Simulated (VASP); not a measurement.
OSZICAR of a VASP run on CsPbI₃ (cubic perovskite):

OSZICAR:
```
       N       E                     dE             d eps       ncg     rms          rms(c)
DAV:   1     0.369674589165E+03    0.36967E+03   -0.17615E+04   208   0.143E+03
DAV:   2     0.284230610666E+02   -0.34125E+03   -0.33697E+03   260   0.305E+02
DAV:   3    -0.126979354711E+02   -0.41121E+02   -0.40966E+02   240   0.117E+02
DAV:   4    -0.144908473397E+02   -0.17929E+01   -0.17904E+01   296   0.321E+01
DAV:   5    -0.145338210832E+02   -0.42974E-01   -0.42968E-01   294   0.371E+00    0.351E+00
DAV:   6    -0.142166165104E+02    0.31720E+00   -0.59051E-01   270   0.492E+00    0.235E+00
DAV:   7    -0.141836047221E+02    0.33012E-01   -0.38176E-01   278   0.296E+00    0.114E+00
DAV:   8    -0.141899694658E+02   -0.63647E-02   -0.54177E-02   226   0.196E+00    0.224E-01
DAV:   9    -0.141888283369E+02    0.11411E-02   -0.76211E-03   254   0.775E-01    0.106E-01
DAV:  10    -0.141890757026E+02   -0.24737E-03   -0.90844E-04   242   0.171E-01    0.486E-02
DAV:  11    -0.141891326506E+02   -0.56948E-04   -0.28456E-04   262   0.115E-01    0.235E-02
DAV:  12    -0.141891357886E+02   -0.31380E-05   -0.26688E-05   280   0.406E-02    0.206E-02
DAV:  13    -0.141891340706E+02    0.17180E-05   -0.70555E-06   238   0.195E-02    0.627E-03
DAV:  14    -0.141891342984E+02   -0.22779E-06   -0.12615E-06   164   0.739E-03
   1 F= -.14189134E+02 E0= -.14189134E+02  d E =-.141891E+02
       N       E                     dE             d eps       ncg     rms          rms(c)
DAV:   1    -0.142038015124E+02   -0.14667E-01   -0.37384E-01   240   0.610E+00    0.597E-01
DAV:   2    -0.141926419613E+02    0.11160E-01   -0.21490E-02   230   0.147E+00    0.234E-01
DAV:   3    -0.141901648549E+02    0.24771E-02   -0.95542E-03   260   0.858E-01    0.987E-02
DAV:   4    -0.141901428891E+02    0.21966E-04   -0.14801E-04   216   0.846E-02    0.754E-02
DAV:   5    -0.141901158981E+02    0.26991E-04   -0.91334E-05   270   0.720E-02    0.194E-02
DAV:   6    -0.141901130964E+02    0.28018E-05   -0.11838E-05   216   0.342E-02    0.330E-03
DAV:   7    -0.141901133302E+02   -0.23382E-06   -0.91520E-07   136   0.694E-03
   2 F= -.14190113E+02 E0= -.14190113E+02  d E =-.979032E-03
```

Which electronic solver shows in the log?

It is blocked Davidson (ALGO = Normal, or the opening steps of other solvers). The INCAR had ALGO = Normal.

Can the final energy be trusted as converged?

The calculation finished and met its thresholds. It stopped with EDIFF = 1E-6, NELM = 100, NSW = 60 and EDIFFG = -0.02 after 2 ionic steps (PBE GGA, plane waves, VASP's PBE PAW potentials (set 64)).

The compound is CsPbI3 in the cubic perovskite structure, the ideal cubic form; the compound distorts at low or room temperature. This run relaxes it. Symmetry was kept, so distortions that lower it aren't found. The start is the result of an earlier pass.
